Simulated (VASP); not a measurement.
VASP runs on NiO (space group Fm-3m) share one base input (PBE GGA, plane waves, VASP's PBE PAW potentials (set 64)) and change the settings named in each case.

### INCAR
```
ALGO = Normal
EDIFF = 1E-6
ENCUT = 400
GGA = PE
ISIF = 2
ISMEAR = -1
ISPIN = 2
LASPH = .True.
LCHARG = .False.
LMAXMIX = 4
LORBIT = 11
LREAL = .False.
LWAVE = .False.
NELM = 100
PREC = Accurate
SIGMA = 0.01
SYSTEM = NiO
```

**POSCAR**
```
NiO
1
    0.0000000000     2.0921230000     2.0921230000
    2.0921230000     0.0000000000     2.0921230000
    2.0921230000     2.0921230000     0.0000000000
Ni O
1 1
Direct
  0.0000000000   0.0000000000   0.0000000000
  0.5000000000   0.5000000000   0.5000000000
```

**KPOINTS**
```
kpoints
0
gamma
 11 11 11
0 0 0
```

POTCAR, in this order: Ni O (PBE.64 set). Program: vasp_std. The INCAR's line for the spin-polarised start is left out here.

```json
[
 {"change": "base run", "E(σ→0) (eV/atom)": "-5.7439", "pressure (GPa)": "-1.60", "moment (μB)": "1.79", "−TS (eV)": "-0.0003"},
 {"change": "GGA removed, POTCAR Ni O (LDA.64 set)", "E(σ→0) (eV/atom)": "-6.6415", "pressure (GPa)": "-27.07", "moment (μB)": "0.35", "−TS (eV)": "-0.0005"},
 {"change": "KPOINTS 4×4×4 Γ-centred mesh", "E(σ→0) (eV/atom)": "-5.7737", "pressure (GPa)": "-5.78", "moment (μB)": "1.38", "−TS (eV)": "-0.0011"},
 {"change": "LDAU = .TRUE., LDAUJ = 0 0, LDAUL = 2 -1, LDAUTYPE = 2, LDAUU = 8.0 0", "E(σ→0) (eV/atom)": "-4.9855", "pressure (GPa)": "-7.52", "moment (μB)": "2.00", "−TS (eV)": "0.0000"}
]
```
 Energies of different potentials or functionals have different zeros.  The run has a spin-polarised start. Other spin orders were not tried in this run. Real NiO is antiferromagnetic, an order that this cell with one Ni atom cannot hold. At 400 eV the pressure can carry a Pulay error.

Left out are runs that ran out of time, are held back, or changed the cell or the kind of run, fixed moments of cells without a moment, rows past the twelfth, gaps on odd meshes, pressures of charged cells and columns that move by less than the noise.

The structure comes from a computed database's NiO entry; how it stands against other phases isn't given here. The cell was not relaxed at this level, its lattice was scaled by up to 2.5 %.
